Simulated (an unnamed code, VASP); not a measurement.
# CF in two plane-wave programs, part 2 of 3

Aim: how closely do two programs agree when they are given the same cell, functional and k mesh? The cell is taken from a series of runs on this material, whose earlier steps may have relaxed, scaled, displaced or heated it; both programs get it as it stands.

VASP 6.6.1 and the unnamed code.

So far: Starting point; VASP: zone-centre phonons, PBE.

## (2) VASP: zone-centre phonons, PBE (continued)

Level of this step: PBE; plane waves and PAW (C, F) (VASP).

Parts of OUTCAR (step 2):

```text
ion  position               nearest neighbor table
   1  1.000  0.000  0.260-   3 1.37   2 1.58   2 1.58   2 1.58
   2  0.333  0.667  0.276-   4 1.37   1 1.58   1 1.58   1 1.58
   3  1.000  0.000  0.215-   1 1.37
   4  0.333  0.667  0.321-   2 1.37

  LATTYP: Found a hexagonal cell.
 ALAT       =     2.6061419076
 C/A-ratio  =    11.6457755934

 Subroutine GETGRP returns: Found 12 space group operations
 (whereof  6 operations were pure point group operations)

The static configuration has the point symmetry C_3v.
 The point group associated with its full space group is D_3d.

 Found     19 irreducible k-points:

   k-points           NKPTS =     19   k-points in BZ     NKDIM =     19   number of bands    NBANDS=     17

   dimension x,y,z NGX =    24 NGY =   24 NGZ =  250
   dimension x,y,z NGXF=    48 NGYF=   48 NGZF=  500

   ENCUT  =  600.0 eV  44.10 Ry    6.64 a.u.   5.21  5.21 60.62*2*pi/ulx,y,z

   NELECT =      22.0000    total number of electrons

 k-points in reciprocal lattice and weights: Automatic mesh
   0.00000000  0.00000000  0.00000000       0.007
   0.08333333  0.00000000  0.00000000       0.042
   0.16666667  0.00000000  0.00000000       0.042
   0.25000000  0.00000000  0.00000000       0.042
   0.33333333 -0.00000000  0.00000000       0.042
   0.41666667  0.00000000  0.00000000       0.042
   0.50000000  0.00000000  0.00000000       0.021
   0.08333333  0.08333333  0.00000000       0.042
   0.16666667  0.08333333  0.00000000       0.083
[...]
0.33333333  0.25000000  0.00000000       0.083
   0.33333333  0.33333333  0.00000000       0.014

 average (electrostatic) potential at core
       1 -61.8779       2 -61.8779       3 -85.6245       4 -85.6245

  Total       -0.1037303     -0.1037303      0.8705216     -0.0000000      0.0000000      0.0000000
  in kB       -0.9309431     -0.9309431      7.8126239     -0.0000000      0.0000000      0.0000000
  external PRESSURE =       1.9835793 kB  Pullay stress =       0.0000000 kB

  energy-cutoff  :      600.00
  volume of cell :      178.52
      direct lattice vectors                 reciprocal lattice vectors
     2.606141908  0.000002980  0.000000000     0.383708706  0.221534910  0.000000000
    -1.303073535  2.256983608  0.000000000    -0.000000507  0.443068942  0.000000000
     0.000000000  0.000000000 30.350543820     0.000000000  0.000000000  0.032948339

 POSITION                                       TOTAL-FORCE (eV/Angst)
 -----------------------------------------------------------------------------------
      2.60614      0.00000      7.89137         0.000000     -0.000000      0.335586
     -0.00000      1.50466      8.38392        -0.000000     -0.000000     -0.335586
      2.60614      0.00000      6.51948         0.000000     -0.000000     -0.382412
     -0.00000      1.50466      9.75581        -0.000000      0.000000      0.382412
 -----------------------------------------------------------------------------------
    total drift:                                0.000001      0.000000     -0.000046

 MACROSCOPIC STATIC DIELECTRIC TENSOR (including local field effects in DFT)
 ------------------------------------------------------
           1.399058     0.000000    -0.000000
           0.000000     1.399058     0.000000
          -0.000000     0.000000     1.128119
 ------------------------------------------------------

 PIEZOELECTRIC TENSOR (including local field effects)  for field in x, y, z        (C/m^2)
          XX          YY          ZZ          XY          YZ          ZX
  --------------------------------------------------------------------------------
  x    -0.00000     0.00000     0.00000    -0.00000     0.00000     0.00000
  y     0.00000    -0.00000     0.00000    -0.00000     0.00000    -0.00000
  z     0.00000    -0.00000    -0.00000    -0.00000     0.00000     0.00000

 BORN EFFECTIVE CHARGES (including local field effects) (in |e|, cummulative output)
 ---------------------------------------------------------------------------------
 ion    1
    1     0.29047     0.00000    -0.00000
    2     0.00000     0.29047     0.00000
    3     0.00000    -0.00000     0.35202
 ion    2
    1     0.29047     0.00000    -0.00000
    2     0.00000     0.29047     0.00000
    3     0.00000    -0.00000     0.35202
 ion    3
    1    -0.29047    -0.00000    -0.00000
    2    -0.00000    -0.29047    -0.00000
    3     0.00000     0.00000    -0.35202
 ion    4
    1    -0.29047    -0.00000    -0.00000
    2    -0.00000    -0.29047     0.00000
    3     0.00000    -0.00000    -0.35202

 Eigenvectors and eigenvalues of the dynamical matrix
 ----------------------------------------------------

   1 f  =   39.373725 THz   247.392412 2PiTHz 1313.366106 cm-1   162.836571 meV
             X         Y         Z           dx          dy          dz
      2.606142  0.000003  7.891374     0.000000    0.000000    0.675156
     -0.000002  1.504657  8.383916    -0.000000   -0.000000   -0.675156
      2.606142  0.000003  6.519482    -0.000000   -0.000000   -0.210153
     -0.000002  1.504657  9.755808     0.000000    0.000000    0.210153

   2 f  =   36.535734 THz   229.560785 2PiTHz 1218.700894 cm-1   151.099585 meV
             X         Y         Z           dx          dy          dz
      2.606142  0.000003  7.891374     0.000000   -0.000000    0.553412
     -0.000002  1.504657  8.383916    -0.000000    0.000000    0.553412
      2.606142  0.000003  6.519482    -0.000000    0.000000   -0.440153
     -0.000002  1.504657  9.755808     0.000000   -0.000000   -0.440153

   3 f  =   35.584578 THz   223.584497 2PiTHz 1186.973752 cm-1   147.165923 meV
             X         Y         Z           dx          dy          dz
      2.606142  0.000003  7.891374     0.701896    0.054746   -0.000000
     -0.000002  1.504657  8.383916    -0.701896   -0.054746   -0.000000
      2.606142  0.000003  6.519482    -0.065712   -0.005125    0.000000
     -0.000002  1.504657  9.755808     0.065712    0.005125    0.000000

   4 f  =   35.584578 THz   223.584497 2PiTHz 1186.973752 cm-1   147.165923 meV
             X         Y         Z           dx          dy          dz
      2.606142  0.000003  7.891374     0.054746   -0.701896   -0.000000
     -0.000002  1.504657  8.383916    -0.054746    0.701896   -0.000000
      2.606142  0.000003  6.519482    -0.005125    0.065712    0.000000
     -0.000002  1.504657  9.755808     0.005125   -0.065712    0.000000

   5 f  =   20.408591 THz   128.230960 2PiTHz  680.757324 cm-1    84.403113 meV
             X         Y         Z           dx          dy          dz
      2.606142  0.000003  7.891374    -0.000000    0.000000   -0.210153
     -0.000002  1.504657  8.383916     0.000000   -0.000000    0.210153
      2.606142  0.000003  6.519482    -0.000000    0.000000   -0.675156
     -0.000002  1.504657  9.755808     0.000000   -0.000000    0.675156

   6 f  =    9.005430 THz    56.582788 2PiTHz  300.388825 cm-1    37.243451 meV
             X         Y         Z           dx          dy          dz
      2.606142  0.000003  7.891374    -0.549950   -0.042876   -0.000000
     -0.000002  1.504657  8.383916    -0.549950   -0.042876   -0.000000
      2.606142  0.000003  6.519482     0.441060    0.034387    0.000000
     -0.000002  1.504657  9.755808     0.441060    0.034387   -0.000000

   7 f  =    9.005430 THz    56.582788 2PiTHz  300.388825 cm-1    37.243451 meV
             X         Y         Z           dx          dy          dz
      2.606142  0.000003  7.891374     0.042876   -0.549950   -0.000000
     -0.000002  1.504657  8.383916     0.042876   -0.549950   -0.000000
      2.606142  0.000003  6.519482    -0.034387    0.441060   -0.000000
     -0.000002  1.504657  9.755808    -0.034387    0.441060   -0.000000

   8 f  =    7.514514 THz    47.215085 2PiTHz  250.657209 cm-1    31.077519 meV
             X         Y         Z           dx          dy          dz
      2.606142  0.000003  7.891374     0.065712    0.005123    0.000000
     -0.000002  1.504657  8.383916    -0.065712   -0.005123    0.000000
      2.606142  0.000003  6.519482     0.701898    0.054726    0.000000
     -0.000002  1.504657  9.755808    -0.701898   -0.054726    0.000000

   9 f  =    7.514514 THz    47.215085 2PiTHz  250.657209 cm-1    31.077519 meV
             X         Y         Z           dx          dy          dz
      2.606142  0.000003  7.891374     0.005123   -0.065712   -0.000000
     -0.000002  1.504657  8.383916    -0.005123    0.065712   -0.000000
      2.606142  0.000003  6.519482     0.054726   -0.701898   -0.000000
     -0.000002  1.504657  9.755808    -0.054726    0.701898   -0.000000

  10 f/i=    0.004898 THz     0.030777 2PiTHz    0.163391 cm-1     0.020258 meV
             X         Y         Z           dx          dy          dz
      2.606142  0.000003  7.891374     0.000000    0.000000   -0.440153
     -0.000002  1.504657  8.383916     0.000000    0.000000   -0.440153
      2.606142  0.000003  6.519482     0.000000    0.000000   -0.553412
     -0.000002  1.504657  9.755808     0.000000    0.000000   -0.553412

  11 f/i=    0.037808 THz     0.237558 2PiTHz    1.261155 cm-1     0.156363 meV
             X         Y         Z           dx          dy          dz
      2.606142  0.000003  7.891374    -0.421406    0.134661   -0.000000
     -0.000002  1.504657  8.383916    -0.421406    0.134661   -0.000000
      2.606142  0.000003  6.519482    -0.525443    0.167906   -0.000000
     -0.000002  1.504657  9.755808    -0.525443    0.167906   -0.000000

  12 f/i=    0.037808 THz     0.237558 2PiTHz    1.261155 cm-1     0.156363 meV
             X         Y         Z           dx          dy          dz
      2.606142  0.000003  7.891374    -0.134661   -0.421406   -0.000000
     -0.000002  1.504657  8.383916    -0.134661   -0.421406   -0.000000
      2.606142  0.000003  6.519482    -0.167906   -0.525443   -0.000000
     -0.000002  1.504657  9.755808    -0.167906   -0.525443   -0.000000

 MACROSCOPIC STATIC DIELECTRIC TENSOR IONIC CONTRIBUTION
 ------------------------------------------------------
           0.069911     0.000000    -0.000000
           0.000000     0.069911    -0.000000
          -0.000000    -0.000000     0.006250
 ------------------------------------------------------

 ELASTIC MODULI CONTR FROM IONIC RELAXATION (kBar)
 Direction    XX          YY          ZZ          XY          YZ          ZX
 --------------------------------------------------------------------------------
 XX          -1.6039     -1.2157    -41.6978     -0.0000      3.4170     -0.0000
 YY          -1.2157     -1.6039    -41.6978     -0.0000     -3.4170      0.0000
 ZZ         -41.6978    -41.6978  -1652.3857     -0.0000     -0.0000     -0.0000
 XY          -0.0000     -0.0000     -0.0000     -0.1941      0.0000      3.2839
 YZ           3.4170     -3.4170     -0.0000      0.0000   -207.4506     -0.0000
 ZX          -0.0000      0.0000     -0.0000      3.2839     -0.0000   -208.9935
 --------------------------------------------------------------------------------

 PIEZOELECTRIC TENSOR IONIC CONTR  for field in x, y, z        (C/m^2)
          XX          YY          ZZ          XY          YZ          ZX
  --------------------------------------------------------------------------------
  x     0.00000    -0.00000     0.00000    -0.00000    -0.00000     0.00000
  y     0.00000    -0.00000     0.00000     0.00000    -0.00000    -0.00000
  z    -0.00000    -0.00000    -0.00000     0.00000    -0.00000    -0.00000
```

[end of part 2 of 3]

[Lines on the potential files, build, host, timing and source positions are cut from VASP's logs without a mark.]

[Logs are printed without paths, hosts, clocks, repeated set-up lines and the standing remarks that a program may print on its own settings, such as how far it seeks lower states.]

[Hosts, paths, dates, database ids (printed as entryN), source tags and the programs' standing remarks are cut or masked in the printed files.]

[VASP runs that did not converge can be left out without a line of their own.]
